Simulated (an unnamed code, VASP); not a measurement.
**CsH: VASP beside the unnamed code**

Wanted: the spread between two codes on one cell, functional and k mesh. The cell is generated by rule, not measured, and may not be a known phase. Of the first pair: The cell is taken from a series of runs on this material, whose earlier steps may have relaxed, scaled, displaced or heated it; both programs get it as it stands.

Method: plane waves, with VASP 6.6.1 beside it; LDA, in the unnamed code.

## Step 1: Starting point

The structure is hexagonal, space group P6_3/mmc (No. 194). The conventional cell has a = 5.104 Å, b = 5.104 Å, c = 6.087 Å, α = 90.00°, β = 90.00°, γ = 120.00°. Nearest to Cs lie 5 H at 2.95 to 3.04 Å. H has 5 Cs at 2.95 to 3.04 Å nearest. Farther neighbours are not listed.

Structure file:

```cif
data_structure
_symmetry_space_group_name_H-M 'P 1'
_symmetry_Int_Tables_number 1
_cell_length_a 5.1038
_cell_length_b 5.1038
_cell_length_c 6.0870
_cell_angle_alpha 90.000
_cell_angle_beta 90.000
_cell_angle_gamma 120.000
_cell_volume 137.32
loop_
_atom_site_label
_atom_site_type_symbol
_atom_site_fract_x
_atom_site_fract_y
_atom_site_fract_z
_atom_site_occupancy
Cs1 Cs 0.33333 0.66667 0.25000 1
Cs2 Cs 0.66667 0.33333 0.75000 1
H3 H 0.66667 0.33333 0.25000 1
H4 H 0.33333 0.66667 0.75000 1
```

## Step 2: VASP: relaxation of cell and atoms, LDA, pair 1

The relaxed volume is the usual yardstick between codes: in a stiff, nearly cubic crystal its relative difference is about their pressure difference at one cell divided by the bulk modulus.

Lines of VASP's logs that name or quote its potential files are left out.

INCAR

```
SYSTEM = CsH
PREC = Accurate
ENCUT = 500
EDIFF = 1E-07
NELM = 120
ISMEAR = 0
SIGMA = 0.01
LREAL = .FALSE.
ALGO = Normal
GGA = CA
NBANDS = 16
LORBIT = 11
LWAVE = .FALSE.
LCHARG = .FALSE.
ISIF = 3
IBRION = 2
NSW = 80
EDIFFG = -0.005
LASPH = .TRUE.
GGA_COMPAT = .FALSE.
NELMIN = 4
EFERMI = MIDGAP
KPAR = 2
```

POSCAR

```
CsH
1.0
    5.1038000000      0.0000000000      0.0000000000
   -2.5519000000      4.4200210000      0.0000000000
    0.0000000000      0.0000000000      6.0869750000
Cs H
2 2
Direct
    0.3333333710      0.6666667421      0.2500000411
    0.6666666290      0.3333332579      0.7499999589
    0.6666666290      0.3333332579      0.2500000411
    0.3333333710      0.6666667421      0.7499999589
```

KPOINTS

```
Automatic mesh
0
Gamma
6 6 4
0 0 0
```

The projector-augmented-wave data sets are Cs_sv and H (LDA family, release 64).

The run is started by

```sh
> mpirun -np 2 vasp_std
```

Numbers of over 12 decimals in the logs are rounded to 6 here.

Log:

```text
[banner, memory and clock lines left out]
running    2 mpi-ranks, on    1 nodes
 distrk:  each k-point on    1 cores,    2 groups
 distr:  one band on    1 cores,    1 groups

 POSCAR found type information on POSCAR CsH
 POSCAR found :  2 types and       4 ions
 LDA part: xc-table for (Slater(with rela. corr.)+CA(PZ))
 , standard interpolation
 POSCAR, INCAR and KPOINTS ok, starting setup
 FFT: planning ... GRIDC
 FFT: planning ... GRID_SOFT
 FFT: planning ... GRID
 WAVECAR not read
 entering main loop
       N       E                     dE             d eps       ncg     rms          rms(c)
DAV:   1     0.121710639632E+03    0.12171E+03   -0.76760E+03   672   0.962E+02
DAV:   2     0.207337499591E+00   -0.12150E+03   -0.11792E+03   888   0.170E+02
DAV:   3    -0.114221029485E+02   -0.11629E+02   -0.11615E+02   920   0.624E+01
DAV:   4    -0.115525088553E+02   -0.13041E+00   -0.13039E+00   808   0.770E+00
DAV:   5    -0.115535651336E+02   -0.10563E-02   -0.10563E-02   912   0.662E-01    0.535E+00
DAV:   6    -0.100124073904E+02    0.15412E+01   -0.21209E+00   672   0.446E+00    0.228E+00
DAV:   7    -0.963333572304E+01    0.37907E+00   -0.22113E+00   736   0.398E+00    0.950E-01
DAV:   8    -0.966441131087E+01   -0.31076E-01   -0.22080E-01   720   0.167E+00    0.568E-01
DAV:   9    -0.964734145930E+01    0.17070E-01   -0.10975E-01   760   0.924E-01    0.112E-01
DAV:  10    -0.964770149721E+01   -0.36004E-03   -0.50434E-03   832   0.312E-01    0.119E-01
DAV:  11    -0.964755243419E+01    0.14906E-03   -0.44657E-04   832   0.851E-02    0.529E-02
DAV:  12    -0.964743844458E+01    0.11399E-03   -0.69603E-04   752   0.841E-02    0.547E-03
DAV:  13    -0.964743930104E+01   -0.85646E-06   -0.23514E-05   864   0.205E-02    0.204E-03
DAV:  14    -0.964743953364E+01   -0.23260E-06   -0.19671E-07   744   0.196E-03    0.255E-03
DAV:  15    -0.964743924355E+01    0.29009E-06   -0.11587E-06   656   0.302E-03    0.147E-04
DAV:  16    -0.964743924848E+01   -0.49292E-08   -0.48797E-08   544   0.110E-03
   1 F= -.96474392E+01 E0= -.96474392E+01  d E =-.964744E+01
 curvature:   0.00 expect dE= 0.000E+00 dE for cont linesearch  0.000E+00
 trial: gam= 0.00000 g(F)=  0.657E-41 g(S)=  0.189E-04 ort = 0.000E+00 (trialstep = 0.100E+01)
 search vector abs. value=  0.189E-04
 bond charge predicted
       N       E                     dE             d eps       ncg     rms          rms(c)
DAV:   1    -0.964750663232E+01   -0.67389E-04   -0.13269E-03   688   0.193E-01    0.297E-02
DAV:   2    -0.964746949955E+01    0.37133E-04   -0.52929E-05   784   0.409E-02    0.151E-02
DAV:   3    -0.964745586821E+01    0.13631E-04   -0.53870E-05   736   0.372E-02    0.370E-03
DAV:   4    -0.964745582645E+01    0.41766E-07   -0.18774E-06   792   0.715E-03    0.274E-03
DAV:   5    -0.964745570054E+01    0.12590E-06   -0.51087E-07   656   0.328E-03    0.855E-04
DAV:   6    -0.964745571381E+01   -0.13274E-07   -0.11370E-07   488   0.190E-03
   2 F= -.96474557E+01 E0= -.96474557E+01  d E =-.164653E-04
 ZBRENT: can't locate minimum, use default step
 trial-energy change:   -0.000016  1 .order   -0.000017   -0.000019   -0.000015
 step:   4.0000(harm=  5.1703)  dis= 0.00000  next Energy=    -9.647488 (dE=-0.489E-04)
 bond charge predicted
       N       E                     dE             d eps       ncg     rms          rms(c)
DAV:   1    -0.964793523596E+01   -0.47954E-03   -0.11945E-02   704   0.580E-01    0.892E-02
DAV:   2    -0.964760003699E+01    0.33520E-03   -0.47530E-04   744   0.123E-01    0.454E-02
DAV:   3    -0.964747746391E+01    0.12257E-03   -0.48560E-04   752   0.112E-01    0.111E-02
DAV:   4    -0.964747705075E+01    0.41316E-06   -0.16504E-05   768   0.212E-02    0.825E-03
DAV:   5    -0.964747592689E+01    0.11239E-05   -0.49712E-06   824   0.103E-02    0.240E-03
DAV:   6    -0.964747603637E+01   -0.10948E-06   -0.64906E-07   816   0.425E-03    0.186E-03
DAV:   7    -0.964747592833E+01    0.10804E-06   -0.67416E-07   744   0.319E-03    0.350E-04
DAV:   8    -0.964747593253E+01   -0.42028E-08   -0.43788E-08   448   0.100E-03
   3 F= -.96474759E+01 E0= -.96474759E+01  d E =-.366841E-04
 curvature:  -2.38 expect dE=-0.235E-06 dE for cont linesearch -0.161E-08
 trial: gam=-0.00075 g(F)=  0.555E-41 g(S)=  0.988E-07 ort = 0.113E-06 (trialstep = 0.160E+01)
 search vector abs. value=  0.988E-07
 reached required accuracy - stopping structural energy minimisation
```

OUTCAR, selected parts (step 2):

```text
ion  position               nearest neighbor table
   1  0.333  0.667  0.250-
   2  0.667  0.333  0.750-
   3  0.667  0.333  0.250-
   4  0.333  0.667  0.750-

  LATTYP: Found a hexagonal cell.
 ALAT       =     5.1038000000
 C/A-ratio  =     1.1926358791

 Subroutine GETGRP returns: Found 24 space group operations
 (whereof 12 operations were pure point group operations)

The static configuration has the point symmetry D_3d.
 The point group associated with its full space group is D_6h.

 Found     21 irreducible k-points:

   k-points           NKPTS =     21   k-points in BZ     NKDIM =     21   number of bands    NBANDS=     16

   dimension x,y,z NGX =    40 NGY =   40 NGZ =   48
   dimension x,y,z NGXF=    80 NGYF=   80 NGZF=   96

   ENCUT  =  500.0 eV  36.75 Ry    6.06 a.u.   9.31  9.31 11.10*2*pi/ulx,y,z

   NELECT =      20.0000    total number of electrons

 k-points in reciprocal lattice and weights: Automatic mesh
   0.00000000  0.00000000  0.00000000       0.007
   0.16666667 -0.00000000  0.00000000       0.042
   0.33333333  0.00000000  0.00000000       0.042
   0.50000000 -0.00000000  0.00000000       0.021
   0.16666667  0.16666667  0.00000000       0.042
   0.33333333  0.16666667  0.00000000       0.083
   0.33333333  0.33333333  0.00000000       0.014
   0.00000000  0.00000000  0.25000000       0.014
   0.16666667 -0.00000000  0.25000000       0.083
[...]
0.33333333  0.16666667  0.50000000       0.083
   0.33333333  0.33333333  0.50000000       0.014

 average (electrostatic) potential at core
       1 -49.8355       2 -49.8356       3 -32.9214       4 -32.9214

 E-fermi :   1.0722

 k-point     1 :       0.0000    0.0000    0.0000
  band No.  band energies     occupation
    ...
      6      -7.9852      2.00000
      7      -7.9852      2.00000
      8      -7.7591      2.00000
      9      -1.8739      2.00000
     10      -1.3569      2.00000
     11       3.7808      0.00000
     12       3.9929      0.00000
     13       3.9929      0.00000
     14       4.9110      0.00000
     15       4.9206      0.00000
    ...

 k-point     2 :       0.1667   -0.0000    0.0000
  band No.  band energies     occupation
    ...
      6      -8.0742      2.00000
      7      -7.9730      2.00000
      8      -7.8156      2.00000
      9      -1.6253      2.00000
     10      -1.2077      2.00000
     11       2.7454      0.00000
     12       4.3296      0.00000
     13       4.4287      0.00000
     14       4.6093      0.00000
     15       4.6128      0.00000
    ...

 k-point     3 :       0.3333    0.0000    0.0000
  band No.  band energies     occupation
    ...
      6      -8.2288      2.00000
      7      -7.9617      2.00000
      8      -7.9582      2.00000
      9      -1.1583      2.00000
     10      -0.9561      2.00000
     11       2.3796      0.00000
     12       3.6429      0.00000
     13       4.2082      0.00000
     14       4.5702      0.00000
     15       5.3034      0.00000
    ...

  Total       -0.0001102     -0.0001102      0.0028584      0.0000000      0.0000000     -0.0000000
  in kB       -0.0012897     -0.0012897      0.0334396      0.0000000      0.0000000     -0.0000000
  external PRESSURE =       0.0102868 kB  Pullay stress =       0.0000000 kB

  energy-cutoff  :      500.00
  volume of cell :      136.95
      direct lattice vectors                 reciprocal lattice vectors
     5.096910767  0.000000000  0.000000000     0.196197274  0.113274535  0.000000000
    -2.548455384  4.414054747 -0.000000000     0.000000000  0.226549070  0.000000000
     0.000000000  0.000000000  6.087303098     0.000000000  0.000000000  0.164276361

 POSITION                                       TOTAL-FORCE (eV/Angst)
 -----------------------------------------------------------------------------------
     -0.00000      2.94270      1.52183         0.000000     -0.000000     -0.000000
      2.54846      1.47135      4.56548        -0.000000     -0.000000     -0.000000
      2.54846      1.47135      1.52183        -0.000000      0.000000      0.000000
     -0.00000      2.94270      4.56548         0.000000     -0.000000      0.000000
 -----------------------------------------------------------------------------------
    total drift:                               -0.000035     -0.000020     -0.000104

  FREE ENERGIE OF THE ION-ELECTRON SYSTEM (eV)
  ---------------------------------------------------
  free  energy   TOTEN  =        -9.6474759325 eV

  energy  without entropy=       -9.6474759325  energy(sigma->0) =       -9.64747593

 reached required accuracy - stopping structural energy minimisation

 total charge
# of ion       s       p       d       tot
------------------------------------------
    1        1.838   4.667   0.050   6.555
    2        1.838   4.667   0.050   6.555
    3        0.478   0.001   0.000   0.479
    4        0.478   0.001   0.000   0.479
--------------------------------------------------
tot          4.632   9.335   0.099  14.066

[... 3 further parts left out ...]
```

CONTCAR:

```
CsH
   1.00000000000000
     5.0969107670017006    0.0000000000000000    0.0000000000000000
    -2.5484553835008503    4.4140547470073015   -0.0000000000000000
     0.0000000000000000    0.0000000000000000    6.0873030976326126
  Cs              H
     2     2
Direct
     0.3333333710000019    0.6666667420999985    0.2500000411000016
     0.6666666289999981    0.3333332579000015    0.7499999588999984
     0.6666666289999981    0.3333332579000015    0.2500000411000016
     0.3333333710000019    0.6666667420999985    0.7499999588999984
```

## Step 3: unnamed code: relaxation of cell and atoms, LDA, pair 1

The unnamed code runs on its default PAW (the set named soft_2) files.

The same cell, functional (in two slightly different forms) and mesh now go to the unnamed code, which takes its cutoff from its data sets.

input.yaml

```yaml
crystal:
  lattice:
    - [5.103800451, 0.0, 0.0]
    - [-2.5519002255, 4.4200208464, 0.0]
    - [0.0, 0.0, 6.086974611]
  atoms:
    - { symbol: Cs, position: [0.3333333333, 0.6666666667, 0.25] }
    - { symbol: Cs, position: [0.6666666667, 0.3333333333, 0.75] }
    - { symbol: H, position: [0.6666666667, 0.3333333333, 0.25] }
    - { symbol: H, position: [0.3333333333, 0.6666666667, 0.75] }
kpoints:
  mp_grid: { grid: [6, 6, 4] }
hamiltonian:
  xc: lda
scf:
  occupations: { method: fixed }
output:
  forces: true
  stress: true
  eigenvalues: true
relax:
  adjacent_minimum: "off"
  f_tol: 0.001
  max_steps: 60
  cell: { stress_tol: 0.01 }
```

The run is started by

```sh
> dft run input.yaml --threads 4 --pin off --max-ram 7168MiB --backend cpu --events-out ev --progress --plain --runs-dir out
```

Log:

```text
Engine: dft, aarch64-unknown-linux-gnu
Pseudopotentials: kind: paw
Pseudopotential: Cs, paw, valence charge 9, recommended cutoff 420 eV (normal), Cs.paw
Pseudopotential: H, paw, valence charge 1, recommended cutoff 420 eV (normal), H.paw
Functional definition: SPW92
  exchange = slater_x
  correlation = pw_c
Crystal: 4 atoms, lattice volume = 137.315 Å³
Basis set: ecut = 420 eV, 2691 PW (Γ)
Bands: 14, of which v1, the nominal top of the filled ones, is band 10 counted from 1 (9 counted from 0)
Symmetry: 24 space group operations
Space group: P63/mmc (ITA 194), of the structure as read, at distance tolerance 5.2e-5 Å
k-points: 21 of 144
Non-local potential: Cs, projectors of the file, l = 0: 3, l = 1: 2, l = 2: 2, l = 3: 2
Non-local potential: H, projectors of the file, l = 0: 2, l = 1: 1
PAW form: soft (Blöchl's): semilocal exchange-correlation on the pseudo side does not see the compensation charge
PAW frozen core: Cs, regenerated for the run's functional, and the local potential with it (the file was generated under x = pbe(κ = 0.804, μ = 0.219515), c = pbe(β = 0.066725))
PAW one-centre angular grid: Cs, 194 points (default); XC on 64 Gauss nodes
PAW one-centre angular grid: H, 110 points (default); XC on 64 Gauss nodes
Initial density: superposition of atomic densities (neutral atoms: chi_scale 0, normalization atom), corrected by the library's trained network
Initial wavefunctions: pseudopotential atomic-orbital guess
Functional: x = slater, c = lda
SCF iter   1: F=—  HF=-11041.671595 eV  |F-HF|=—  |Δ(HF+E_count)|=         —  Δρ=6.77e-3  dr2=6.10e-2  ethr=1.77e-3  ⟨swp⟩=4.6  Hψ=1447  notcnv=0  defer=37
preconditioner: auto → Resta (q_TF=auto, 1.979 Å⁻¹)  ε∞=2.6  [insulator: Δε(μ)=2.373 eV  Ē_g=9.947 eV  n_scr=20 (ndim 8)  ℏωp=12.7 eV  f_vac=0.127  ε∞_Penn≈2.6]
SCF iter   2: F=—  HF=-11041.652772 eV  |F-HF|=—  |Δ(HF+E_count)|=   1.88e-2  Δρ=2.37e-3  dr2=7.15e-3  ethr=3.05e-4  ⟨swp⟩=2.0  Hψ=503  notcnv=0  defer=38
SCF iter   3: F=—  HF=-11041.650948 eV  |F-HF|=—  |Δ(HF+E_count)|=   1.82e-3  Δρ=3.37e-4  dr2=1.44e-4  ethr=3.57e-5  ⟨swp⟩=2.0  Hψ=382  notcnv=0  defer=40
SCF iter   4: F=—  HF=-11041.651003 eV  |F-HF|=—  |Δ(HF+E_count)|=   5.53e-5  Δρ=4.33e-5  dr2=3.64e-6  ethr=7.18e-7  ⟨swp⟩=2.5  Hψ=451  notcnv=0  defer=33
SCF iter   5: F=—  HF=-11041.651006 eV  |F-HF|=—  |Δ(HF+E_count)|=   2.98e-6  Δρ=1.05e-5  dr2=1.29e-7  ethr=1.82e-8  ⟨swp⟩=2.8  Hψ=509  notcnv=0  defer=16
SCF iter   6: F=-11041.651006 eV  HF=-11041.651006 eV  |F-HF|=2.36e-9  |Δ(HF+E_count)|=   1.84e-7  Δρ=2.24e-6  dr2=4.54e-9  ethr=5.00e-10  ⟨swp⟩=7.4  Hψ=1816  notcnv=0
SCF 1 converged in 6 iterations: F = -11041.651006 eV  dr2 = 4.54e-9
  greatest PAW one-centre occupation: 0.930 electrons in one spin orbital (limit 2), on the Cs atom at site 1 (counted from 0), in its partial waves of l = 0
relax step   1: F+E_penalty+E_count = -11041.65100645 eV  Δ(F+E_penalty+E_count) = +0.000e0 eV  max|allowed force component| = 7.401e-17 eV/Å  Δτ_max = 0.0000 Å  P = -0.039 GPa  Ω = 137.315 Å³  (6 SCF iters, dr2 threshold 1.00e-7 eV, accepted)
[...]
relax step   2: F+E_penalty+E_count = -11041.65110997 eV  Δ(F+E_penalty+E_count) = -1.035e-4 eV  max|allowed force component| = 2.544e-17 eV/Å  Δτ_max = 0.0000 Å  P = -0.017 GPa  Ω = 136.984 Å³  energy of the carried Pulay correction = +4.591e-5 eV  (5 SCF iters, dr2 threshold 3.85e-9 eV, accepted)
[...]
relax step   3: F+E_penalty+E_count = -11041.65115777 eV  Δ(F+E_penalty+E_count) = -4.780e-5 eV  max|allowed force component| = 1.666e-16 eV/Å  Δτ_max = 0.0000 Å  P = +0.000 GPa  Ω = 136.734 Å³  energy of the carried Pulay correction = +8.056e-5 eV  (5 SCF iters, dr2 threshold 7.71e-10 eV, accepted)
[...]
relax step   4: F+E_penalty+E_count = -11041.65106838 eV  Δ(F+E_penalty+E_count) = +8.940e-5 eV  max|allowed force component| = 1.573e-16 eV/Å  Δτ_max = 0.0000 Å  P = -0.000 GPa  Ω = 136.734 Å³  stress off target by 8.58e-4 GPa  SCF on the basis re-selected at this cell (its energy is not comparable with the rows above)  (5 SCF iters)
basis re-selected at this cell: Δ(F+E_penalty+E_count) = +8.940e-5 eV, ΔP = -0.000 GPa vs the last step (what re-selecting the basis moved, of the pressure what is left beyond the Pulay correction that the steps carried, after the strain that the cell walked since its last selection, with what the two solves' SCF thresholds leave and, on support functions, any second-order correction that the steps lacked; it is no m [...]
SCF converged after 5 iterations
Free energy (F): -11041.651068 eV
Harris-Foulkes:  -11041.651068 eV  (|F-HF|=3.64e-12)
Internal energy: -11041.651068 eV  (E = F + TS)
E sigma→0 (E₀):  -11041.651068 eV
Fermi energy:    2.707462 eV
--- Per-component energies (eV) ---
  E_band       = -129.674869
  E_kinetic    = 311.390186
  E_local      = -598.143647  (includes V_loc(G=0)·N_el)
  E_nonlocal   = 67.754172
  E_hartree    = 206.592011
  E_xc         = -363.413733
  E_vxc        = -276.458007  (∫ρ·V_xc dr)
  E_paw        = -9806.635153  (= ΣΔE_a)
  E_vpaw       = -47.399498  (= ΣTr[D̂ρ^β])
  E_aug_tail   = -0.002103  (compensation charges beyond the density's cutoff)
  E_ewald      = -859.733915
  E_core_change = 0.541113  (= ΣΔE_core)
  E_smearing   = -0.000000  (= −TS)
  E_closure    = 0.000000  (closes the sum)
  Σ components = -11041.651068   (vs F -11041.651068, Δ=0.00e0)
--- Forces (eV/Å), atoms counted from 1 ---
  atom   1  Cs    -0.00000000     0.00000000     0.00000000
  atom   2  Cs    -0.00000000    -0.00000000    -0.00000000
  atom   3  H     -0.00000000     0.00000000     0.00000000
  atom   4  H      0.00000000    -0.00000000    -0.00000000
  max |Σ_I F_I| component: 5.55e-17 eV/Å
--- Stress (GPa, compression-positive) ---
       -0.000858       0.000000      -0.000000
        0.000000      -0.000858       0.000000
       -0.000000       0.000000       0.000563
  P = ⅓ Tr σ = -0.0004 GPa (-0.004 kbar)
--- Band table (eV; the first three rows and the last of 21) ---
  k-point 0: bands = [... 6 lower, -5.0671, -4.8401, 1.0343, 1.5587, 6.6392, 6.9080, 6.9080, 7.8223]
  k-point 1: bands = [... 6 lower, -5.1135, -5.0390, 1.4106, 1.7711, 6.6178, 6.6178, 6.7363, 7.2651]
  k-point 2: bands = [... 6 lower, -5.2245, -5.2245, 1.9272, 1.9272, 6.6729, 6.6729, 6.6729, 6.6729]
  k-point 20: bands = [... 6 lower, -4.9179, -4.9179, 2.7075, 2.7075, 5.9619, 5.9619, 6.0937, 6.0937]
--- Relaxed structure (3 steps of the walk, 3 accepted, 1 SCFs on fresh bases) ---
  F+E_penalty+E_count = -11041.65106838 eV   max|allowed force component| = 1.573e-16 eV/Å   (the final SCF, on the basis selected at the relaxed cell)
  cell:  # Å, volume = 136.7341 Å³
    - [5.096147, 0.0, 0.0]
    - [-2.548074, 4.413393, 0.0]
    - [0.0, 0.0, 6.079421]
  atoms:
    - { symbol: Cs, position: [0.333333, 0.666667, 0.250000] }
    - { symbol: Cs, position: [0.666667, 0.333333, 0.750000] }
    - { symbol: H, position: [0.666667, 0.333333, 0.250000] }
    - { symbol: H, position: [0.333333, 0.666667, 0.750000] }
```

It took 2.7 s on 4 threads of Arm Neoverse V2, shared host.

In the SCF lines HF is the Harris–Foulkes energy and dr2 the Hartree energy of the density residual, in eV; the loop may stop once dr2 is under the threshold and the program's other checks hold. Hψ counts applications of the Hamiltonian.

## Step 4: Side by side

Known differences besides the potentials themselves: the two LDA forms differ slightly; fixed occupations in the unnamed code, narrow Gaussian smearing in VASP; the cutoff is 420 eV in the unnamed code and 500 eV in VASP; VASP's log shows a relativistic correction to its local exchange, the unnamed code's none; the unnamed code adds a Pulay correction to the stress that steers its cell, VASP none. Total energies have different zeros and are not compared.

The two programs side by side:

```csv
quantity,unnamed code,VASP,difference
volume (Å³),136.73,136.95,-0.16 %
"edge a after relaxation, in the typed setting (Å)",5.096,5.097,-0.02 %
"edge c after relaxation, in the typed setting (Å)",6.079,6.087,-0.13 %
```

(Continued in part 2 of 2.)

[Lines on the potential files, build, host, timing and source positions are cut from VASP's logs without a mark.]

[Logs are printed without paths, hosts, clocks, repeated set-up lines and the standing remarks that a program may print on its own settings, such as how far it seeks lower states.]

[Hosts, paths, dates, database ids (printed as entryN), source tags and the programs' standing remarks are cut or masked in the printed files.]

[VASP runs that did not converge can be left out without a line of their own.]
